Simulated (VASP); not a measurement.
Computed with PBE GGA, VASP's PBE PAW potentials (set 64) (plane waves; VASP 6.6.1).

Input for VASP

**INCAR**
```
LASPH = T   # aspherical one-centre terms
ISMEAR = -1
GGA = PE   # PBE
LMAXMIX = 4   # l cut-off of mixed one-centre charges
SYSTEM = SnTe
SIGMA = 0.1   # width (eV)
LWAVE = F
EDIFF = 1E-6   # SCF stop (eV)
NELM = 100   # most electronic steps
ENCUT = 300
LREAL = F   # projection in real space or not
PREC = Accurate
LCHARG = F
ALGO = Normal   # blocked Davidson
ISIF = 2   # forces and stress, cell fixed
```

KPOINTS:
```
Automatic
0
gamma
 8 8 1
0 0 0
```

### POSCAR
```
SnTe
4.7547390
  1.0000000000   0.0000000000   0.0000000000
 -0.5000001052   0.8660254538   0.0000000000
  0.0000000000   0.0000000000   2.9444308089
Sn Te
1 1
Cart
  0.5000004649   0.2886748626   1.4722154045
 -0.0000005701   0.5773505912   1.4722154045
```

POTCAR, in this order: Sn_d Te (PBE.64 set). Program: vasp_std.

At this cut-off the stress carries a Pulay error, which pulls relaxed volumes low. The cell holds a wide vacuum, so values per volume refer to the whole cell. Unless said otherwise, spin-orbit coupling is left out, though it shifts the bands of the heavy elements here.

Q: Estimate the energy per atom (σ→0), band gap (on the k-mesh).

A: 
| Quantity | Result |
|---|---|
| energy per atom (σ→0) | -288.7 kJ/mol-atom |
| band gap (on the k-mesh) | none (metal, semimetal or under 0.01 eV) |

File OSZICAR:
```
...
DAV:  14    -0.601389810656E+01   -0.35885E-04   -0.11697E-05   328   0.169E-02    0.603E-02
DAV:  15    -0.601398621971E+01   -0.88113E-04   -0.18579E-05   286   0.340E-02    0.524E-02
DAV:  16    -0.601404199048E+01   -0.55771E-04   -0.28854E-06   252   0.903E-03    0.302E-02
DAV:  17    -0.601407256088E+01   -0.30570E-04   -0.23665E-06   240   0.121E-02    0.552E-03
DAV:  18    -0.601407945659E+01   -0.68957E-05   -0.42130E-07   230   0.409E-03    0.357E-03
DAV:  19    -0.601408164265E+01   -0.21861E-05   -0.87888E-08   200   0.209E-03    0.237E-03
DAV:  20    -0.601408211084E+01   -0.46819E-06   -0.29888E-08   224   0.124E-03
   1 F= -.60140821E+01 E0= -.59845308E+01  d E =-.591026E-01
```

The cell is a hypothetical flat honeycomb sheet of SnTe with vacuum, not relaxed. Its energy and missing gap don't stand for bulk SnTe or for its buckled or puckered layers.
